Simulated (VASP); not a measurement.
# VAgGe (VAgGe in the AlB2 type) (P-6m2) in VASP: notebook

VAgGe (VAgGe in the AlB2 type) is run at these levels: LDA; tasks: single point, relaxation of cell and atoms.

Everything below comes from runs of VASP 6.6.1. Logs are shortened: lines on timing, memory, paths and dates and some standing lists are left out, and cuts for length are marked.

**1. The cell of the first run**

It takes space group P-6m2 (No. 187, hexagonal). Conventional cell: a = 3.889 Å, b = 3.889 Å, c = 4.083 Å, α = 90.00°, β = 90.00°, γ = 120.00°. Within 4.0 Å of V (site symmetry -6m2) lie 6 Ge at 3.03 Å and 6 Ag at 3.03 Å and 6 V at 3.89 Å. Ge (site symmetry -6m2) has 3 Ag at 2.25 Å within 3.0 Å. Within 3.0 Å of Ag (site symmetry -6m2) lie 3 Ge at 2.25 Å.

**2. Single point, LDA**

Contents of INCAR:

```
PREC     = Accurate       # precision mode
ENCUT    = 520            # plane-wave cutoff, eV
EDIFF    = 1E-6           # SCF threshold, eV
ISMEAR   = 0              # smearing method
SIGMA    = 0.1            # smearing width, eV
LREAL    = F              # projectors in reciprocal space
LASPH    = T              # aspherical terms in the spheres
NELM     = 80             # most SCF steps
ALGO     = Normal         # electronic algorithm
ISIF     = 2              # what is computed and relaxed
LWAVE    = F              # write WAVECAR
LCHARG   = F              # write CHGCAR
NBANDS   = 26             # bands
```

Contents of KPOINTS:

```
Automatic mesh
0
Gamma
  6 6 4
```

Contents of POSCAR:

```
VAgGe
1.0
    3.8887800000      0.0000000000      0.0000000000
   -1.9443900000      3.3677900000      0.0000000000
    0.0000000000      0.0000000000      4.0832200000
V Ge Ag
1 1 1
Direct
    0.0000000000      0.0000000000      0.0000000000
    0.3333333300      0.6666666700      0.5000000000
    0.6666666700      0.3333333300      0.5000000000
```

Potentials or basis: VASP PAW LDA potentials, release 64 (V_sv, Ge_d, Ag).

On the command line:

```sh
cat potpaw_LDA.64/V_sv/POTCAR potpaw_LDA.64/Ge_d/POTCAR potpaw_LDA.64/Ag/POTCAR > POTCAR
mpirun -np 1 vasp_std > vasp.out
```

OUTCAR:

```text
PREC = Accurate
   ENCUT = 520
   EDIFF = 1E-6
   ISMEAR = 0
   LREAL = F
   LASPH = T
   NELM = 80
   ISIF = 2

 ion  position               nearest neighbor table
   1  0.000  0.000  0.000-   3 3.03   3 3.03   3 3.03   3 3.03   3 3.03   3 3.03
   2  0.333  0.667  0.500-   3 2.25   3 2.25   3 2.25
   3  0.667  0.333  0.500-   2 2.25   2 2.25   2 2.25   1 3.03   1 3.03   1 3.03   1 3.03   1 3.03
                             1 3.03

  LATTYP: Found a hexagonal cell.
 ALAT       =     3.8887800000
 C/A-ratio  =     1.0500002572

  Lattice vectors:

 A1 = (   3.8887800000,   0.0000000000,   0.0000000000)
 A2 = (  -1.9443900000,   3.3677900000,   0.0000000000)
 A3 = (   0.0000000000,   0.0000000000,   4.0832200000)

Analysis of symmetry for initial positions (statically):
=====================================================================
 Subroutine PRICEL returns:
 Original cell was already a primitive cell.

 Routine SETGRP: Setting up the symmetry group for a
 hexagonal supercell.

 Subroutine GETGRP returns: Found 12 space group operations
 (whereof 12 operations were pure point group operations)
 out of a pool of 24 trial point group operations.

The static configuration has the point symmetry D_3h.

Analysis of symmetry for dynamics (positions and initial velocities):
=====================================================================
 Subroutine PRICEL returns:
 Original cell was already a primitive cell.

 Routine SETGRP: Setting up the symmetry group for a
 hexagonal supercell.

 Subroutine GETGRP returns: Found 12 space group operations
 (whereof 12 operations were pure point group operations)
 out of a pool of 24 trial point group operations.

The dynamic configuration has the point symmetry D_3h.

 Subroutine INISYM returns: Found 12 space group operations
 (whereof 12 operations are pure point group operations),
 and found     1 'primitive' translations

----------------------------------------------------------------------------------------

                                     Primitive cell

  volume of cell :      53.4763

  direct lattice vectors                    reciprocal lattice vectors
     3.888780000  0.000000000  0.000000000     0.257150057  0.148465314  0.000000000
    -1.944390000  3.367790000  0.000000000     0.000000000  0.296930628  0.000000000
     0.000000000  0.000000000  4.083220000     0.000000000  0.000000000  0.244904757

  length of vectors
     3.888780000  3.888786695  4.083220000     0.296931139  0.296930628  0.244904757

  position of ions in fractional coordinates (direct lattice)
     0.000000000  0.000000000  0.000000000
     0.333333330  0.666666670  0.500000000
     0.666666670  0.333333330  0.500000000

  ion indices of the primitive-cell ions
   primitive index   ion index
                 1           1
                 2           2
                 3           3

----------------------------------------------------------------------------------------

 KPOINTS: Automatic mesh

Automatic generation of k-mesh.
 Grid dimensions read from file:
 generate k-points for:    6    6    4

 Generating k-lattice:

  Cartesian coordinates                     Fractional coordinates (reciprocal lattice)
     0.042858343  0.024744219  0.000000000     0.166666667  0.000000000  0.000000000
     0.000000000  0.049488438  0.000000000     0.000000000  0.166666667  0.000000000
     0.000000000  0.000000000  0.061226189     0.000000000  0.000000000  0.250000000

  Length of vectors
     0.049488523  0.049488438  0.061226189

  Shift w.r.t. Gamma in fractional coordinates (k-lattice)
     0.000000000  0.000000000  0.000000000

 Subroutine IBZKPT returns following result:
 ===========================================

 Found     21 irreducible k-points:

 Following reciprocal coordinates:
            Coordinates               Weight
  0.000000  0.000000  0.000000      1.000000
  0.166667  0.000000  0.000000      6.000000
  0.333333  0.000000  0.000000      6.000000
  0.500000  0.000000  0.000000      3.000000
  0.166667  0.166667  0.000000      6.000000
  0.333333  0.166667  0.000000     12.000000
[... 13 lines left out ...]
  0.333333  0.166667  0.500000     12.000000
  0.333333  0.333333  0.500000      2.000000
   k-points           NKPTS =     21   k-points in BZ     NKDIM =     21   number of bands    NBANDS=     26
   number of dos      NEDOS =    301   number of ions     NIONS =      3
   total plane-waves  NPLWV =  27000
   dimension x,y,z NGX =    30 NGY =   30 NGZ =   30
   dimension x,y,z NGXF=    60 NGYF=   60 NGZF=   60
   ions per type =               1   1   1
   NGX,Y,Z   is equivalent  to a cutoff of  12.83, 12.83, 12.21 a.u.
   NGXF,Y,Z  is equivalent  to a cutoff of  25.65, 25.65, 24.43 a.u.
 SYSTEM =  unknown system
   PREC   = accura    normal or accurate (medium, high low for compatibility)
   ISTART =      0    job   : 0-new  1-cont  2-samecut
   ICHARG =      2    charge: 1-file 2-atom 10-const
   ISPIN  =      1    spin polarized calculation?
   LNONCOLLINEAR =      F non collinear calculations
   LSORBIT =      F    spin-orbit coupling
   LASPH  =      T    aspherical Exc in radial PAW
   ENCUT  =  520.0 eV  38.22 Ry    6.18 a.u.   7.23  7.23  7.59*2*pi/ulx,y,z
   NELM   =     80;   NELMIN=  2; NELMDL= -5     # of ELM steps
   EDIFF  = 0.1E-05   stopping-criterion for ELM
   LREAL  =      F    real-space projection
   EDIFFG = 0.1E-04   stopping-criterion for IOM
   NSW    =      0    number of steps for IOM
   IBRION =     -1    ionic relax: 0-MD 1-quasi-New 2-CG
   NFREE  =      0    steps in history (QN), initial steepest desc. (CG)
   ISIF   =      2    stress and relaxation
   ISYM   =      2    0-nonsym 1-usesym 2-fastsym
   POTIM  = 0.5000    time-step for ionic-motion
   TEBEG  =    0.0;   TEEND  =   0.0 temperature during run
   PSTRESS=    0.0 pullay stress
   NELECT =      38.0000    total number of electrons
   NUPDOWN=      -1.0000    fix difference up-down
   EMIN   =  10.00;   EMAX   =-10.00  energy-range for DOS
   EFERMI =   0.00;   METHOD = LEGACY
   ISMEAR =     0;   SIGMA  =   0.10  broadening in eV -4-tet -1-fermi 0-gaus
   EFERMI_NEDOS =   21; number of points for ismear=-14 and -15
   IALGO  =     38    algorithm
   IMIX   =      4    mixing-type and parameters
     AMIX     =   0.40;   BMIX     =  1.00
     AMIX_MAG =   1.60;   BMIX_MAG =  1.00
  volume/ion in A,a.u.               =      17.83       120.29
  Fermi-wavevector in a.u.,A,eV,Ry     =   1.460884  2.760670 29.037298  2.134181
  Thomas-Fermi vector in A             =   2.577281
   LORBIT       =      0    0 simple, 1 ext, 2 COOP (PROOUT), +10 PAW based schemes
   GGA     = CA    functional components
   LHFCALC =     F    Hartree Fock is set to
   AEXX    =    0.0000 exact exchange contribution
   IVDW    =     0    specifies the selected vdW correction
   LEPSILON=     F    determine dielectric tensor
   LRPA    =     F    only Hartree local field effects (RPA)
 non-spin polarized calculation
 Gauss-broadening in eV      SIGMA  =   0.10
  energy-cutoff  :      520.00
  volume of cell :       53.48
 maximum number of plane-waves:      1470
 NGX is ok and might be reduce to    30
   NGX = 15   NGY = 15   NGZ = 15

 number of electron      37.9999971 magnetization

 Free energy of the ion-electron system (eV)
  ---------------------------------------------------
  ext. energy  EPLUGINS =         0.00000000
  ---------------------------------------------------
  free energy    TOTEN  =       -16.15259604 eV

  energy without entropy =      -16.14147248  energy(sigma->0) =      -16.14703426

 E-fermi :   7.4285     XC(G=0): -11.8425

 val. band max:        7.3954354836   @ k =   0.0000   0.0000   0.5000
 cond. band min:       7.4672256074   @ k =   0.0000   0.0000   0.5000
 fundamental gap:      0.0717901239
 Fermi energy:         7.4284511166

 k-point     1 :       0.0000    0.0000    0.0000
  band No.  band energies     occupation
      1     -56.5346      2.00000
      2     -30.8546      2.00000
      3     -30.7378      2.00000
      4     -30.7378      2.00000
      5     -17.3469      2.00000
      6     -17.3469      2.00000
[... 18 lines left out ...]
     25      13.4503      0.00000
     26      13.5477      0.00000

 k-point     2 :       0.1667    0.0000    0.0000
  band No.  band energies     occupation
      1     -56.5344      2.00000
      2     -30.8543      2.00000
      3     -30.7408      2.00000
      4     -30.7385      2.00000
      5     -17.3538      2.00000
      6     -17.3495      2.00000
[... 18 lines left out ...]
     25      13.4473      0.00000
     26      15.1084      0.00000

 k-point     3 :       0.3333    0.0000    0.0000
  band No.  band energies     occupation
      1     -56.5341      2.00000
      2     -30.8538      2.00000
      3     -30.7468      2.00000
      4     -30.7400      2.00000
      5     -17.3665      2.00000
      6     -17.3548      2.00000
[... 18 lines left out ...]
     25      13.4186      0.00000
     26      14.1404      0.00000

 k-point     4 :       0.5000    0.0000    0.0000
  band No.  band energies     occupation
      1     -56.5339      2.00000
      2     -30.8535      2.00000
      3     -30.7499      2.00000
      4     -30.7408      2.00000
      5     -17.3726      2.00000
      6     -17.3575      2.00000
[... 18 lines left out ...]
     25      13.0960      0.00000
     26      13.4119      0.00000

 k-point     5 :       0.1667    0.1667    0.0000
  band No.  band energies     occupation
      1     -56.5341      2.00000
      2     -30.8539      2.00000
      3     -30.7447      2.00000
      4     -30.7402      2.00000
      5     -17.3631      2.00000
      6     -17.3539      2.00000
[... 18 lines left out ...]
     25      14.5313      0.00000
     26      14.6687      0.00000

 k-point     6 :       0.3333    0.1667    0.0000
  band No.  band energies     occupation
      1     -56.5339      2.00000
      2     -30.8535      2.00000
      3     -30.7483      2.00000
      4     -30.7423      2.00000
      5     -17.3719      2.00000
      6     -17.3584      2.00000
[... 340 lines left out ...]
 k-point    18 :       0.5000    0.0000    0.5000
  band No.  band energies     occupation
      1     -56.5337      2.00000
      2     -30.8582      2.00000
      3     -30.7491      2.00000
      4     -30.7406      2.00000
      5     -17.3721      2.00000
      6     -17.3575      2.00000
[... 18 lines left out ...]
     25      12.5739      0.00000
     26      14.2157      0.00000

 k-point    19 :       0.1667    0.1667    0.5000
  band No.  band energies     occupation
      1     -56.5340      2.00000
      2     -30.8589      2.00000
      3     -30.7442      2.00000
      4     -30.7400      2.00000
      5     -17.3629      2.00000
      6     -17.3540      2.00000
[... 18 lines left out ...]
     25      12.8698      0.00000
     26      14.3561      0.00000

 k-point    20 :       0.3333    0.1667    0.5000
  band No.  band energies     occupation
      1     -56.5337      2.00000
      2     -30.8582      2.00000
      3     -30.7477      2.00000
      4     -30.7420      2.00000
      5     -17.3715      2.00000
      6     -17.3584      2.00000
[... 18 lines left out ...]
     25      11.7461      0.00000
     26      14.5952      0.00000

 k-point    21 :       0.3333    0.3333    0.5000
  band No.  band energies     occupation
      1     -56.5336      2.00000
      2     -30.8579      2.00000
      3     -30.7460      2.00000
      4     -30.7456      2.00000
      5     -17.3737      2.00000
      6     -17.3606      2.00000
[... 18 lines left out ...]
     25      10.0543      0.00000
     26      16.8655      0.00000

------------------------ aborting loop because EDIFF is reached ----------------------------------------

  FORCE on cell =-STRESS in cart. coord.  units (eV):
  Direction    XX          YY          ZZ          XY          YZ          ZX
  --------------------------------------------------------------------------------------
  -------------------------------------------------------------------------------------
  Total        4.0118660      4.0118844     -8.7852904      0.0000000      0.0000000      0.0000000
  in kB      120.1976141    120.1981659   -263.2119165      0.0000000      0.0000000      0.0000000
  external PRESSURE =      -7.6053788 kB  Pullay stress =       0.0000000 kB

 VOLUME and BASIS-vectors are now :
 -----------------------------------------------------------------------------
  energy-cutoff  :      520.00
  volume of cell :       53.48
      direct lattice vectors                 reciprocal lattice vectors
     3.888780000  0.000000000  0.000000000     0.257150057  0.148465314  0.000000000
    -1.944390000  3.367790000  0.000000000     0.000000000  0.296930628  0.000000000
     0.000000000  0.000000000  4.083220000     0.000000000  0.000000000  0.244904757

 POSITION                                       TOTAL-FORCE (eV/Angst)
 -----------------------------------------------------------------------------------
      0.00000      0.00000      0.00000        -0.000000      0.000000      0.000000
     -0.00000      2.24519      2.04161         0.000000     -0.000000      0.000000
      1.94439      1.12260      2.04161         0.000000      0.000000      0.000000
 -----------------------------------------------------------------------------------
    total drift:                                0.000009      0.000120     -0.000000

  FREE ENERGIE OF THE ION-ELECTRON SYSTEM (eV)
  ---------------------------------------------------
  free  energy   TOTEN  =       -16.1525960425 eV

  energy  without entropy=      -16.1414724796  energy(sigma->0) =      -16.14703426
```

Run time: 14 s. Hardware: 1 thread of Intel Xeon 6975P-C (Granite Rapids), shared host; peak memory 0.16 GiB.

Results:

| Quantity | Value |
| --- | --- |
| Free energy | -16.1526 eV |
| Pressure | -0.8 GPa |
| Band gap on the k mesh | zero (filled and empty bands touch) |

Stress tensor (GPa, compression positive):
```
 12.02   0.00   0.00
  0.00  12.02   0.00
  0.00   0.00 -26.32
```

Caveat: the k points lie up to 0.38 Å⁻¹ apart.

(Part 1 of 2 ends here.)
